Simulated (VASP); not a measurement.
Consider the following.

```
CELL_PARAMETERS angstrom
      5.22000     2.61000     2.61000
      2.61000     5.22000     2.61000
      2.61000     2.61000     5.22000
ATOMIC_POSITIONS crystal
  Mn 0.00000 0.00000 0.00000
  Mn 0.50000 0.50000 0.50000
  S  0.25000 0.25000 0.25000
  S  0.75000 0.75000 0.75000
```
Starting moments (μB, in the order of the record's atoms Mn Mn S S): 5.0 -5.0 0.0 0.0.

All values below come from PBE GGA, VASP's PBE PAW potentials (set 64) (plane waves; VASP). Settings: 300 eV cut-off, 4×4×4 Γ-centred mesh, Fermi-Dirac smearing of 0.020 eV, potentials Mn_pv S.

At this cut-off the stress carries a Pulay error, which pulls relaxed volumes low. Energy and stress use the plane-wave basis of the starting cell.

Q: The ions, cell shape and volume are relaxed. Predict the relaxed structure.

A: 
```
CELL_PARAMETERS angstrom
      5.11468     2.53371     2.53371
      2.53371     5.11468     2.53371
      2.53371     2.53371     5.11468
ATOMIC_POSITIONS crystal
  Mn 0.00000 0.00000 0.00000
  Mn 0.50000 0.50000 0.50000
  S  0.25000 0.25000 0.25000
  S  0.75000 0.75000 0.75000
```
Space group R-3m (166), at a tolerance of 0.03 Å. The cell ends with 0.00 μB, on the sites 4.16 -4.16 0.00 0.00 μB.

Q: How do energy and volume change from the first to the last step?

A: The energy (σ→0) changes by -10.4 meV/atom and the volume by -4.6 %, in 6 ionic steps.

The structure is a typed MnS crystal (Fm-3m). This run relaxes it. It ends in space group R-3m. Symmetry was kept, so distortions that lower it aren't found. The k-mesh is coarse (spacing up to 0.50 per Å, 2π included), so the numbers may not be converged in it. The run is one of a series of settings (EDIFFG = -0.01, IBRION = 2, ISIF = 3, NSW = 50 against the base run), some of them coarse on purpose.
